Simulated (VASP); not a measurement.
Computed with PBEsol GGA, VASP's PBE PAW potentials (set 64) (plane waves; VASP).

The input files of a VASP run:

**INCAR**
```
SYSTEM  =  HoSi2
PREC  =  Accurate; ENCUT  =  400; LREAL  =  .False.
LASPH  =  .True.; ICHARG  =  11
EDIFF  =  1E-7; NELM  =  100; ALGO  =  Normal
LMAXMIX  =  6
ISMEAR  =  0; SIGMA  =  0.05
GGA  =  PS
LWAVE  =  .False.; LCHARG  =  .False.; LORBIT  =  11
```

KPOINTS:
```
k-points along high-symmetry lines
10
Line-mode
Reciprocal
  0.000000   0.000000   0.000000 ! GAMMA
  0.500000   0.000000   0.000000 ! M

  0.500000   0.000000   0.000000 ! M
  0.333333   0.333333   0.000000 ! K

  0.333333   0.333333   0.000000 ! K
  0.000000   0.000000   0.000000 ! GAMMA

  0.000000   0.000000   0.000000 ! GAMMA
  0.000000   0.000000   0.500000 ! A

  0.000000   0.000000   0.500000 ! A
  0.500000   0.000000   0.500000 ! L

  0.500000   0.000000   0.500000 ! L
  0.333333   0.333333   0.500000 ! H

  0.333333   0.333333   0.500000 ! H
  0.000000   0.000000   0.500000 ! A

  0.500000   0.000000   0.500000 ! L
  0.500000   0.000000   0.000000 ! M

  0.333333   0.333333   0.500000 ! H
  0.333333   0.333333   0.000000 ! K
```

File POSCAR:
```
HoSi2
1
    4.0472996491     0.0000000000     0.0000000000
   -2.0236498246     3.5050643829    -0.0000000000
   -0.0000000000    -0.0000000000     3.8454067152
Si Ho
2 1
Direct
  0.3333330000   0.6666670000   0.5000000000
  0.6666670000   0.3333330000   0.5000000000
  0.0000000000   0.0000000000   0.0000000000
```

POTCAR, in this order: Si Ho_3 (PBE.64 set). Program: vasp_std. Read from the step before: CHGCAR.

The run wrote:

### OSZICAR
```
       N       E                     dE             d eps       ncg     rms          rms(c)
DAV:   1     0.401784835626E+02    0.40178E+02   -0.64844E+03  2748   0.102E+03
DAV:   2    -0.141149320174E+02   -0.54293E+02   -0.50072E+02  3396   0.295E+02
DAV:   3    -0.175500913372E+02   -0.34352E+01   -0.31699E+01  3620   0.505E+01
DAV:   4    -0.176753279631E+02   -0.12524E+00   -0.11896E+00  3288   0.557E+00
DAV:   5    -0.176798585698E+02   -0.45306E-02   -0.43521E-02  3144   0.979E-01
DAV:   6    -0.176799809745E+02   -0.12240E-03   -0.12238E-03  3468   0.165E-01
DAV:   7    -0.176799834184E+02   -0.24439E-05   -0.24437E-05  3156   0.204E-02
DAV:   8    -0.176799834615E+02   -0.43021E-07   -0.42918E-07  2284   0.257E-03
   1 F= -.17679983E+02 E0= -.17678987E+02  d E =-.199301E-02
```

File OUTCAR:
```
 val. band max:        7.0090318243   @ k =   0.2593   0.2593   0.0000

 cond. band min:       7.0383307193   @ k =   0.4815   0.0370   0.5000



 k-point     1 :       0.0000    0.0000    0.0000
  band No.  band energies     occupation
      1     -16.6619      2.00000
      2     -16.6619      2.00000
      3     -16.6433      2.00000
      4      -5.2199      2.00000
      5       3.5668      2.00000
      6       3.5669      2.00000
      7       5.2618      2.00000
      8       5.6347      2.00000
      9       5.9795      2.00000
     10       8.2742      0.00000
     11       8.2743      0.00000
     12      10.0493      0.00000

 k-point     2 :       0.0556    0.0000    0.0000
  band No.  band energies     occupation
      1     -16.6675      2.00000
      2     -16.6632      2.00000
      3     -16.6425      2.00000
      4      -5.1783      2.00000
      5       3.2735      2.00000
      6       3.5560      2.00000
      7       5.2435      2.00000
      8       5.6473      2.00000
      9       6.2848      2.00000
     10       8.1560      0.00000
     11       8.3102      0.00000
     12      10.0171      0.00000

 k-point     3 :       0.1111    0.0000    0.0000
  band No.  band energies     occupation
      1     -16.6835      2.00000
      2     -16.6667      2.00000
      3     -16.6403      2.00000
      4      -5.0546      2.00000
      5       2.6440      2.00000
      6       3.5249      2.00000
      7       5.1935      2.00000
      8       5.6577      2.00000
      9       6.8578      1.99999
     10       8.0476      0.00000
     11       8.4190      0.00000
     12       9.8819      0.00000

 k-point     4 :       0.1667    0.0000    0.0000
  band No.  band energies     occupation
      1     -16.7078      2.00000
      2     -16.6720      2.00000
      3     -16.6370      2.00000
      4      -4.8518      2.00000
      5       1.9231      2.00000
      6       3.4774      2.00000
      7       5.1241      2.00000
...
```

The 4f electrons are frozen in the core of the lanthanide potential, so 4f levels and their magnetism are missing. The density is held fixed in this step, so its total energy and stress have no physical meaning.

The structure comes from a measured HoSi2 entry (P6/mmm) of the Crystallography Open Database, whose conditions weren't checked. It was relaxed first, which changed the volume by +5 % and the shape strongly: a grew from 3.816 to 4.047 Å, while c shrank from 4.107 to 3.845 Å. The electron count is odd and the run is not spin-polarised, which forces a metal. The "val. band max" and "cond. band min" in the output are therefore only the nearest levels below and above the Fermi level on this k-path, not the edges of a gap.
